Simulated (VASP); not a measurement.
ZrN (space group Fm-3m): the measured cell of entry 1539488 of the Crystallography Open Database is

```yaml
crystal:
  lattice:
    - [0.00000, 2.30000, 2.30000]
    - [2.30000, 0.00000, 2.30000]
    - [2.30000, 2.30000, 0.00000]
  atoms:
    - { symbol: N, position: [0.00000, 0.00000, 0.00000] }
    - { symbol: Zr, position: [0.50000, 0.50000, 0.50000] }
```

Level of theory: r2SCAN+rVV10, VASP's PBE PAW potentials (set 64) (plane waves; VASP). Numerical set-up: 520 eV cut-off, 15×15×15 Γ-centred mesh, tetrahedra with Blöchl corrections, potentials N Zr_sv.

The calculation is for a static lattice at zero pressure; the measurement, whose temperature isn't given here, holds thermal and zero-point expansion. The entry's conditions were not checked, so it may have been measured under pressure.

Q: How far does the relaxed conventional cell lie from the measured one?

A: 
```csv
,measured,computed,difference
a (Å),4.600,4.580,-0.4 %
V (Å³/atom),12.17,12.01,-1.3 %
```

The structure comes from a measured ZrN entry (Fm-3m) of the Crystallography Open Database, whose conditions weren't checked. It was relaxed first. Symmetry was kept, so distortions that lower it aren't found. The electron count is odd and the run is not spin-polarised, which forces a metal.
